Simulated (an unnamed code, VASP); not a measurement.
# AlN in two plane-wave programs, part 2 of 2

Aim: how closely do two programs agree when they are given the same cell, functional and k mesh? Of the first pair: The structure shown is the start of the unnamed-code relaxation below; VASP solves that cell, so the two are compared at the walk's first step.

VASP 6.6.1 and the unnamed code.

So far: The starting structure; the unnamed code: relaxation, PBE; VASP: single point, PBE, start cell, pair 1.

## Step 3: VASP: single point, PBE, start cell, pair 1 (continued)

Level of this step: PBE; plane waves and PAW (Al, N) (VASP).

Numbers of over 12 decimals in the logs are rounded to 6 here.

Parts of OUTCAR (step 3):

```text
ion  position               nearest neighbor table
   1  0.333  0.667  0.000-   3 1.88   4 1.95   4 1.95   4 1.95   2 3.08   2 3.08   2 3.08   2 3.08
                             2 3.08   2 3.08
   2  0.667  0.333  0.500-   4 1.88   3 1.95   3 1.95   3 1.95   1 3.08   1 3.08   1 3.08   1 3.08
                             1 3.08   1 3.08
   3  0.333  0.667  0.382-   1 1.88   2 1.95   2 1.95   2 1.95
   4  0.667  0.333  0.882-   2 1.88   1 1.95   1 1.95   1 1.95

  LATTYP: Found a hexagonal cell.
 ALAT       =     3.2200000000
 C/A-ratio  =     1.5276267081

 Subroutine GETGRP returns: Found 12 space group operations
 (whereof  6 operations were pure point group operations)

The static configuration has the point symmetry C_3v.
 The point group associated with its full space group is C_6v.

 Found     40 irreducible k-points:

   k-points           NKPTS =     40   k-points in BZ     NKDIM =     40   number of bands    NBANDS=     14

   dimension x,y,z NGX =    24 NGY =   24 NGZ =   40
   dimension x,y,z NGXF=    48 NGYF=   48 NGZF=   80

   ENCUT  =  520.0 eV  38.22 Ry    6.18 a.u.   5.99  5.99  9.15*2*pi/ulx,y,z

   NELECT =      16.0000    total number of electrons

 k-points in reciprocal lattice and weights: Automatic mesh
   0.00000000  0.00000000  0.00000000       0.003
   0.12500000 -0.00000000  0.00000000       0.016
   0.25000000 -0.00000000  0.00000000       0.016
   0.37500000  0.00000000  0.00000000       0.016
   0.50000000 -0.00000000  0.00000000       0.008
   0.12500000  0.12500000  0.00000000       0.016
   0.25000000  0.12500000  0.00000000       0.031
   0.37500000  0.12500000  0.00000000       0.031
   0.25000000  0.25000000  0.00000000       0.016
[...]
0.25000000  0.25000000  0.50000000       0.016
   0.37500000  0.25000000  0.50000000       0.016

 average (electrostatic) potential at core
       1 -72.4386       2 -72.4386       3 -60.5417       4 -60.5417

 E-fermi :   7.5555

 k-point     1 :       0.0000    0.0000    0.0000
  band No.  band energies     occupation
    ...
      4       4.6164      2.00000
      5       4.6164      2.00000
      6       5.3895      2.00000
      7       5.3895      2.00000
      8       5.7527      2.00000
      9       9.3584      0.00000
     10      11.3937      0.00000
     11      15.9663      0.00000
     12      15.9663      0.00000
     13      16.0325      0.00000
    ...

 k-point     2 :       0.1250   -0.0000    0.0000
  band No.  band energies     occupation
    ...
      4       3.8066      2.00000
      5       4.3844      2.00000
      6       4.5843      2.00000
      7       5.3663      2.00000
      8       5.6462      2.00000
      9      10.2257      0.00000
     10      12.1103      0.00000
     11      14.9904      0.00000
     12      15.2855      0.00000
     13      16.4821      0.00000
    ...

 k-point     3 :       0.2500   -0.0000    0.0000
  band No.  band energies     occupation
    ...
      4       2.2232      2.00000
      5       3.2649      2.00000
      6       3.9388      2.00000
      7       5.2369      2.00000
      8       5.2488      2.00000
      9      11.4373      0.00000
     10      12.6156      0.00000
     11      13.6116      0.00000
     12      14.8552      0.00000
     13      16.8200      0.00000
    ...

  Total       -3.4308294     -3.4308299      1.2974964      0.0000000      0.0000000      0.0000000
  in kB     -124.4497940   -124.4498118     47.0653443      0.0000000      0.0000000      0.0000000
  external PRESSURE =     -67.2780872 kB  Pullay stress =       0.0000000 kB

  energy-cutoff  :      520.00
  volume of cell :       44.17
      direct lattice vectors                 reciprocal lattice vectors
     3.220000000  0.000000000  0.000000000     0.310559006  0.179301313  0.000000000
    -1.610000000  2.788602000  0.000000000     0.000000000  0.358602626  0.000000000
     0.000000000  0.000000000  4.918958000     0.000000000  0.000000000  0.203295088

 POSITION                                       TOTAL-FORCE (eV/Angst)
 -----------------------------------------------------------------------------------
     -0.00000      1.85907      0.00000         0.000000      0.000000     -0.484586
      1.61000      0.92953      2.45948        -0.000000     -0.000000     -0.484586
     -0.00000      1.85907      1.87904         0.000000     -0.000000      0.484586
      1.61000      0.92953      4.33852        -0.000000     -0.000000      0.484586
 -----------------------------------------------------------------------------------
    total drift:                                0.000000      0.000000     -0.000608

  FREE ENERGIE OF THE ION-ELECTRON SYSTEM (eV)
  ---------------------------------------------------
  free  energy   TOTEN  =       -29.6681357315 eV

  energy  without entropy=      -29.6681357315  energy(sigma->0) =      -29.66813573

 total charge
# of ion       s       p       d       tot
------------------------------------------
    1        0.360   0.411   0.000   0.771
    2        0.360   0.411   0.000   0.771
    3        1.220   2.597   0.000   3.818
    4        1.220   2.597   0.000   3.818
--------------------------------------------------
tot          3.161   6.017   0.000   9.177

[... 3 further parts left out ...]
```

The run ends at a pressure of -6.73 GPa, with forces up to 0.48 eV/Å.

## Step 4: Differences

Known differences besides the potentials themselves: fixed occupations in the unnamed code, narrow Gaussian smearing in VASP; the cutoff is 420 eV in the unnamed code and 520 eV in VASP. Total energies have different zeros and are not compared.

Forces (eV/Å; atoms numbered as in POSCAR):

| atom | unnamed code x, y, z | VASP x, y, z |
| --- | --- | --- |
| Al1 | 0.000, 0.000, -0.483 | 0.000, 0.000, -0.485 |
| Al2 | 0.000, 0.000, -0.483 | 0.000, 0.000, -0.485 |
| N3 | 0.000, 0.000, 0.483 | 0.000, 0.000, 0.485 |
| N4 | 0.000, 0.000, 0.483 | 0.000, 0.000, 0.485 |

The forces differ by 0.9 meV/Å r.m.s., which is 0.3 % of the r.m.s. force of 0.280 eV/Å (both taken over all components).

## Step 5: unnamed code: relaxation, PBE

This run makes the geometry at which the two programs are then compared. The cell compared in this pair holds 44.29 Å³, against 44.17 Å³ for the pair before.

The structure compared here is the end of the unnamed-code relaxation.

This is the run of step 2 again, met here at its other cell.

## Step 6: VASP: single point, PBE, cell relaxed in part, pair 2

The same cell, functional and mesh now go to VASP, with its own data sets.

INCAR

```
SYSTEM = AlN
PREC = Accurate
ENCUT = 600
EDIFF = 1E-06
NELM = 120
ISMEAR = 0
SIGMA = 0.01
LREAL = .FALSE.
ALGO = Normal
GGA = PE
NBANDS = 14
LORBIT = 11
LWAVE = .FALSE.
LCHARG = .FALSE.
ISIF = 2
LASPH = .TRUE.
GGA_COMPAT = .FALSE.
EFERMI = MIDGAP
```

POSCAR

```
AlN
1.0
    3.2200000000      0.0000000000      0.0000000000
   -1.6100000000      2.7886018002      0.0000000000
    0.0000000000      0.0000000000      4.9320034759
Al N
2 2
Direct
    0.3333333333      0.6666666667      0.9962646051
    0.6666666667      0.3333333333      0.4962646051
    0.3333333333      0.6666666667      0.3857353949
    0.6666666667      0.3333333333      0.8857353949
```

KPOINTS

```
Automatic mesh
0
Gamma
8 8 6
0 0 0
```

PAW data sets: Al and N (PBE family, release 64).

The run is started by

```sh
$ mpirun -np 1 vasp_std
```

The program printed:

```text
[... set-up lines as in an earlier step ...]
 entering main loop
       N       E                     dE             d eps       ncg     rms          rms(c)
DAV:   1     0.531139774586E+02    0.53114E+02   -0.80159E+03  1120   0.114E+03
DAV:   2    -0.297550171278E+02   -0.82869E+02   -0.75769E+02  1572   0.223E+02
DAV:   3    -0.341892622154E+02   -0.44342E+01   -0.44157E+01  1504   0.548E+01
DAV:   4    -0.342232627741E+02   -0.34001E-01   -0.33992E-01  1240   0.530E+00
[...]
DAV:  12    -0.296899201221E+02   -0.43931E-05   -0.18897E-05  1396   0.380E-02    0.107E-02
DAV:  13    -0.296899196945E+02    0.42761E-06   -0.11716E-05  1432   0.276E-02    0.469E-03
DAV:  14    -0.296899196917E+02    0.28471E-08   -0.60331E-07   866   0.702E-03
   1 F= -.29689920E+02 E0= -.29689920E+02  d E =0.000000E+00
```

OUTCAR, selected parts (step 6):

```text
  Total       -3.2465136     -3.2465136     -0.0789848      0.0000000     -0.0000000     -0.0000000
  in kB     -117.4524458   -117.4524458     -2.8575156      0.0000000     -0.0000000     -0.0000000
  external PRESSURE =     -79.2541358 kB  Pullay stress =       0.0000000 kB

 POSITION                                       TOTAL-FORCE (eV/Angst)
 -----------------------------------------------------------------------------------
     -0.00000      1.85907      4.91358        -0.000000      0.000000      0.000066
      1.61000      0.92953      2.44758        -0.000000      0.000000      0.000066
     -0.00000      1.85907      1.90245         0.000000     -0.000000     -0.000066
      1.61000      0.92953      4.36845        -0.000000      0.000000     -0.000066
 -----------------------------------------------------------------------------------
    total drift:                               -0.000000      0.000000     -0.000878

  FREE ENERGIE OF THE ION-ELECTRON SYSTEM (eV)
  ---------------------------------------------------
  free  energy   TOTEN  =       -29.6899196917 eV

  energy  without entropy=      -29.6899196917  energy(sigma->0) =      -29.68991969

[... 1 part as in an earlier step ...]

[... 2 further parts left out ...]
[key lines of the parts left out:]
E-fermi :   7.5828
```

The run ends at a pressure of -7.93 GPa.

## Step 7: Comparison

What differs besides the data sets and the points named for the pairs above, as far as they apply: the cutoff is 420 eV in the unnamed code and 600 eV in VASP; the unnamed code's pressure holds a Pulay correction, VASP's none. Total energies have different zeros and are not compared.

Both answers:

| quantity | unnamed code | VASP | difference |
| --- | --- | --- | --- |
| pressure (GPa) | -7.54 | -7.93 | +0.38 |
| gap on the k mesh (eV) | 3.470 | 3.476 | -0.006 |

A gap on the mesh is an upper bound, since the band edges may lie between its points.

## Step 8: Outcome

| Property | Result |
| --- | --- |
| r.m.s. force difference (single point, PBE, start cell, pair 1) | 0.31 % of the r.m.s. force |
| difference in gap on the k mesh (single point, PBE, cell relaxed in part, pair 2) | -0.0062 eV |

The r.m.s. force difference is 0.31 % of the r.m.s. force (single point, PBE, start cell, pair 1), within the 3 % picked in this series as the mark of a large difference. Such differences can come from data sets, numerical settings and the points named under the comparisons, not from the functional's error against experiment.

[Lines on the potential files, build, host, timing and source positions are cut from VASP's logs without a mark.]

[Logs are printed without paths, hosts, clocks, repeated set-up lines and the standing remarks that a program may print on its own settings, such as how far it seeks lower states.]

[Hosts, paths, dates, database ids (printed as entryN), source tags and the programs' standing remarks are cut or masked in the printed files.]

[VASP runs that did not converge can be left out without a line of their own.]
